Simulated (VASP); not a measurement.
CuCl (zinc blende): the bulk modulus from VASP (plane waves, PAW) at several levels of theory. Static lattice, third-order Birch-Murnaghan fit over five volumes. For HSE06 and PBE0 the minimum lies near the upper edge of the fitted volumes, and the k-mesh is coarser (6×6×6), so differences of a few GPa between PBE, HSE06 and PBE0 carry no meaning.

```json
[
 {"level": "LDA", "bulk modulus (GPa)": "73.5"},
 {"level": "PBE", "bulk modulus (GPa)": "48.7"},
 {"level": "PBEsol", "bulk modulus (GPa)": "62.2"},
 {"level": "HSE06", "bulk modulus (GPa)": "48.7"},
 {"level": "PBE0", "bulk modulus (GPa)": "46.9"}
]
```

The cell of the LDA run:

```xyz
2
Lattice="0.0000 2.6083 2.6083 2.6083 0.0000 2.6083 2.6083 2.6083 0.0000" Properties=species:S:1:pos:R:3 pbc="T T T"
Cu     0.0000     0.0000     0.0000
Cl     1.3041     1.3041     1.3041
```

Only levels that ran to the end are used. Left out are those held back, those with too coarse a band path, GW runs whose mesh misses a band edge, hybrids' fits of cells that aren't cubic and levels without matching references; a question may draw on a part of the rest.

The compound is CuCl in the zinc blende structure.
